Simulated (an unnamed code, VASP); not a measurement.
# Cross-check of LiBe6Si between VASP and the unnamed code, part 2 of 2

Aim: how closely do two programs agree when they are given the same cell, functional and k mesh? The cell is generated by rule, not measured, and may not be a known phase. The cell is taken from a series of runs on this material, whose earlier steps may have relaxed, scaled, displaced or heated it; both programs get it as it stands.

VASP 6.6.1 and the unnamed code.

So far: Starting point; VASP: relaxation of cell and atoms, LDA.

The structure was built from a prototype and need not be the compound's stable phase.

## (3) the unnamed code: relaxation of cell and atoms, LDA

Level of this step: the unnamed code beside VASP: Kohn-Sham DFT, plane waves, LDA (unnamed code).

The unnamed code runs on its default PAW (the set named soft_2) files.

The same cell, functional (in two slightly different forms), mesh and smearing now go to the unnamed code, which takes its cutoff from its data sets.

Input file input.yaml:

```yaml
crystal:
  lattice:
    - [0.0, 3.2986274443, 3.2986274443]
    - [3.2986274443, 0.0, 3.2986274443]
    - [3.2986274443, 3.2986274443, 0.0]
  atoms:
    - { symbol: Li, position: [0.5, 0.5, 0.5] }
    - { symbol: Be, position: [0.5, 0.0, 0.0] }
    - { symbol: Be, position: [0.5, 0.5, 0.0] }
    - { symbol: Be, position: [0.0, 0.5, 0.5] }
    - { symbol: Be, position: [0.0, 0.0, 0.5] }
    - { symbol: Be, position: [0.0, 0.5, 0.0] }
    - { symbol: Be, position: [0.5, 0.0, 0.5] }
    - { symbol: Si, position: [0.0, 0.0, 0.0] }
kpoints:
  mp_grid: { grid: [10, 10, 10] }
hamiltonian:
  xc: lda
scf:
  occupations: { method: gaussian, width: 0.1 }
output:
  forces: true
  stress: true
  eigenvalues: true
relax:
  adjacent_minimum: "off"
  f_tol: 0.005
  max_steps: 80
  cell: { stress_tol: 0.05 }
```

On the command line:

```sh
> dft run input.yaml --threads 4 --pin off --max-ram 14336MiB --backend cpu --events-out ev --progress --plain --runs-dir out
```

Numbers of over 12 decimals in the logs are rounded to 6 here.

What it wrote:

```text
Engine: dft, aarch64-unknown-linux-gnu
Pseudopotentials: kind: paw
Pseudopotential: Li, paw, valence charge 3, recommended cutoff 420 eV (normal), Li.paw
Pseudopotential: Be, paw, valence charge 2, recommended cutoff 420 eV (normal), Be.paw
Pseudopotential: Si, paw, valence charge 4, recommended cutoff 420 eV (normal), Si.paw
Functional definition: SPW92
  exchange = slater_x
  correlation = pw_c
Crystal: 8 atoms, lattice volume = 71.784 Å³
Basis set: ecut = 420 eV, 1411 PW (Γ)
Bands: 18, of which v1, the nominal top of the filled ones, is band 10 counted from 1 (9 counted from 0)
Symmetry: 48 space group operations
Space group: Fm-3m (ITA 225), of the structure as read, at distance tolerance 4.2e-5 Å
k-points: 47 of 1000
Non-local potential: Li, projectors of the file, l = 0: 3, l = 1: 2, l = 2: 1
Non-local potential: Be, projectors of the file, l = 0: 2, l = 1: 2, l = 2: 1
Non-local potential: Si, projectors of the file, l = 0: 2, l = 1: 2, l = 2: 2
PAW form: soft (Blöchl's): semilocal exchange-correlation on the pseudo side does not see the compensation charge
PAW frozen core: Be, regenerated for the run's functional, and the local potential with it (the file was generated under x = pbe(κ = 0.804, μ = 0.219515), c = pbe(β = 0.066725))
PAW frozen core: Si, regenerated for the run's functional, and the local potential with it (the file was generated under x = pbe(κ = 0.804, μ = 0.219515), c = pbe(β = 0.066725))
PAW one-centre angular grid: Li, 110 points (default); XC on 64 Gauss nodes
PAW one-centre angular grid: Be, 110 points (default); XC on 64 Gauss nodes
PAW one-centre angular grid: Si, 110 points (default); XC on 64 Gauss nodes
Initial density: superposition of atomic densities (neutral atoms: chi_scale 0, normalization atom), corrected by the library's trained network
Initial wavefunctions: pseudopotential atomic-orbital guess
Functional: x = slater, c = lda
SCF iter   1: F=—  HF=-1337.526164 eV  |F-HF|=—  |Δ(HF+E_count)|=         —  Δρ=4.97e-3  dr2=2.16e-2  ethr=1.77e-3  ⟨swp⟩=5.7  Hψ=4889  notcnv=0  defer=4
preconditioner: auto → Kerker (q_TF=auto, 2.186 Å⁻¹)  [metal: Δε(μ)=0.051 eV  Ē_g=8.939 eV  σ=0.100 eV  W_gap=0.26  n_scr=14 (ndim 8)  ℏωp=18.1 eV  f_vac=0.000  D(μ)=2.82/eV (n_scr^D=14)]
SCF iter   2: F=—  HF=-1337.516066 eV  |F-HF|=—  |Δ(HF+E_count)|=   1.01e-2  Δρ=2.61e-3  dr2=6.18e-3  ethr=1.14e-4  ⟨swp⟩=2.0  Hψ=1314  notcnv=0  defer=7
SCF iter   3: F=—  HF=-1337.513457 eV  |F-HF|=—  |Δ(HF+E_count)|=   2.61e-3  Δρ=4.03e-4  dr2=9.08e-5  ethr=3.25e-5  ⟨swp⟩=2.1  Hψ=1147  notcnv=0  defer=7
SCF iter   4: F=—  HF=-1337.513430 eV  |F-HF|=—  |Δ(HF+E_count)|=   2.74e-5  Δρ=7.46e-5  dr2=3.59e-6  ethr=4.78e-7  ⟨swp⟩=2.1  Hψ=1014  notcnv=0  defer=7
iter 5 did not close the SCF: its close was put off for the readings that it lacked (scf_convergence_deferred on its scf_iter line)
SCF iter   5: F=-1337.513428 eV  HF=-1337.513428 eV  |F-HF|=2.08e-8  |Δ(HF+E_count)|=   1.07e-6  Δρ=7.98e-6  dr2=4.22e-8  ethr=1.89e-8  ⟨swp⟩=2.0  Hψ=1062  notcnv=0  defer=7
SCF iter   6: F=-1337.513428 eV  HF=-1337.513428 eV  |F-HF|=1.24e-9  |Δ(HF+E_count)|=   1.61e-8  Δρ=1.20e-6  dr2=1.86e-9  ethr=2.22e-10  ⟨swp⟩=5.9  Hψ=3831  notcnv=0
SCF 1 converged in 6 iterations: F = -1337.513428 eV  dr2 = 1.86e-9
  greatest PAW one-centre occupation: 1.001 electrons in one spin orbital (limit 2), on the Li atom at site 0 (counted from 0), in its partial waves of l = 0
relax step   1: F+E_penalty+E_count = -1337.51342848 eV  Δ(F+E_penalty+E_count) = +0.000e0 eV  max|allowed force component| = 3.853e-29 eV/Å  Δτ_max = 0.0000 Å  P = +0.110 GPa  Ω = 71.784 Å³  (6 SCF iters, dr2 threshold 1.00e-7 eV, accepted)
[...]
relax step   2: F+E_penalty+E_count = -1337.51344263 eV  Δ(F+E_penalty+E_count) = -1.416e-5 eV  max|allowed force component| = 3.214e-30 eV/Å  Δτ_max = 0.0000 Å  P = +0.047 GPa  Ω = 71.828 Å³  energy of the carried Pulay correction = -7.101e-6 eV  (3 SCF iters, dr2 threshold 3.05e-8 eV, accepted)
[...]
relax step   3: F+E_penalty+E_count = -1337.51345336 eV  Δ(F+E_penalty+E_count) = -1.073e-5 eV  max|allowed force component| = 4.518e-30 eV/Å  Δτ_max = 0.0000 Å  P = +0.047 GPa  Ω = 71.828 Å³  stress off target by 4.71e-2 GPa  SCF on the basis re-selected at this cell (its energy is not comparable with the rows above)  (3 SCF iters)
basis re-selected at this cell: Δ(F+E_penalty+E_count) = -1.073e-5 eV, ΔP = +0.000 GPa vs the last step (what re-selecting the basis moved, of the pressure what is left beyond the Pulay correction that the steps carried, after the strain that the cell walked since its last selection, with what the two solves' SCF thresholds leave and, on support functions, any second-order correction that the steps lacked; it is no m [...]
SCF converged after 3 iterations
Free energy (F): -1337.513453 eV
Harris-Foulkes:  -1337.513453 eV  (|F-HF|=2.27e-11)
Internal energy: -1337.499475 eV  (E = F + TS)
E sigma→0 (E₀):  -1337.506464 eV
Entropy (-TS):   -0.013979 eV (-1.747 meV/atom)
Fermi energy:    8.122684 eV
--- Per-component energies (eV) ---
  E_band       = -21.769703
  E_kinetic    = 191.892576
  E_local      = -99.602175  (includes V_loc(G=0)·N_el)
  E_nonlocal   = 22.302136
  E_hartree    = 37.788753
  E_xc         = -184.700400
  E_vxc        = -188.159407  (∫ρ·V_xc dr)
  E_paw        = -835.446630  (= ΣΔE_a)
  E_vpaw       = -23.780343  (= ΣTr[D̂ρ^β])
  E_aug_tail   = 0.000020  (compensation charges beyond the density's cutoff)
  E_ewald      = -469.999808
  E_core_change = 0.266053  (= ΣΔE_core)
  E_smearing   = -0.013979  (= −TS)
  E_closure    = 0.000000  (closes the sum)
  Σ components = -1337.513453   (vs F -1337.513453, Δ=0.00e0)
--- Forces (eV/Å), atoms counted from 1 ---
  atom   1  Li     0.00000000    -0.00000000     0.00000000
  atom   2  Be     0.00000000    -0.00000000    -0.00000000
  atom   3  Be     0.00000000    -0.00000000     0.00000000
  atom   4  Be     0.00000000    -0.00000000     0.00000000
  atom   5  Be     0.00000000    -0.00000000     0.00000000
  atom   6  Be     0.00000000     0.00000000     0.00000000
  atom   7  Be     0.00000000    -0.00000000    -0.00000000
  atom   8  Si    -0.00000000     0.00000000     0.00000000
  max |Σ_I F_I| component: 5.92e-30 eV/Å
--- Stress (GPa, compression-positive) ---
        0.047128      -0.000000      -0.000000
       -0.000000       0.047128      -0.000000
       -0.000000      -0.000000       0.047128
  P = ⅓ Tr σ = 0.0471 GPa (0.471 kbar)
--- Band table (eV; the first three rows and the last of 47) ---
  k-point 0: bands = [... 6 lower, 5.8560, 6.1441, 6.1441, 6.1441, 7.4567, 7.4567, 7.4567, 10.6609, ... 4 higher]
  k-point 1: bands = [... 6 lower, 5.7299, 5.9826, 5.9826, 6.4920, 7.5759, 7.5759, 8.0342, 10.9183, ... 4 higher]
  k-point 2: bands = [... 6 lower, 5.4655, 5.6227, 5.6227, 7.3219, 7.9024, 7.9024, 9.3705, 11.5067, ... 4 higher]
  k-point 46: bands = [... 6 lower, 4.7505, 5.9523, 6.3222, 8.8491, 9.7885, 10.2625, 10.4067, 12.5012, ... 4 higher]
--- Relaxed structure (2 steps of the walk, 2 accepted, 1 SCFs on fresh bases) ---
  F+E_penalty+E_count = -1337.51345336 eV   max|allowed force component| = 4.518e-30 eV/Å   (the final SCF, on the basis selected at the relaxed cell)
  cell:  # Å, volume = 71.8276 Å³
    - [0, 3.299290, 3.299290]
    - [3.299290, 0, 3.299290]
    - [3.299290, 3.299290, 0]
  atoms:
    - { symbol: Li, position: [0.5, 0.5, 0.5] }
    - { symbol: Be, position: [0.5, 0.0, 0.0] }
    - { symbol: Be, position: [0.5, 0.5, 0.0] }
    - { symbol: Be, position: [0.0, 0.5, 0.5] }
    - { symbol: Be, position: [0, 0, 0.5] }
    - { symbol: Be, position: [0.0, 0.5, 0.0] }
    - { symbol: Be, position: [0.5, 0.0, 0.5] }
    - { symbol: Si, position: [0, 0, 0] }
```

Wall time 3.1 s (4 threads of Arm Neoverse V1, shared host); peak memory 0.39 GiB.

The column dr2 measures how far the density is from self-consistency, as an energy; F and HF (Harris–Foulkes) agree once it is small.

## (4) Differences

Known differences besides the potentials themselves: the two LDA forms differ slightly; the cutoff is 420 eV in the unnamed code and 750 eV in VASP; VASP's log shows a relativistic correction to its local exchange, the unnamed code's none; the unnamed code adds a Pulay correction to the stress that steers its cell, VASP none. Total energies have different zeros and are not compared.

The two programs side by side:

```csv
quantity,unnamed code,VASP,difference
volume (Å³),71.83,71.97,-0.19 %
"edge a after relaxation, in the typed setting (Å)",4.666,4.669,-0.06 %
```

## (5) What came out

```yaml
difference_in_volume_relaxation_of_cell_and_atoms_lda: -0.19 %
```

What this shows: The difference in volume is -0.19 % (relaxation of cell and atoms, LDA), within the 1.2 % picked in this series as the mark of a large difference, as far as the stopping tolerances let one tell. 1 further pair of this series is not shown here. Such differences can come from data sets, numerical settings and the points named under the comparisons, not from the functional's error against experiment.

[Lines on the potential files, build, host, timing and source positions are cut from VASP's logs without a mark.]

[Logs are printed without paths, hosts, clocks, repeated set-up lines and the standing remarks that a program may print on its own settings, such as how far it seeks lower states.]

[Hosts, paths, dates, database ids (printed as entryN), source tags and the programs' standing remarks are cut or masked in the printed files.]

[VASP runs that did not converge can be left out without a line of their own.]
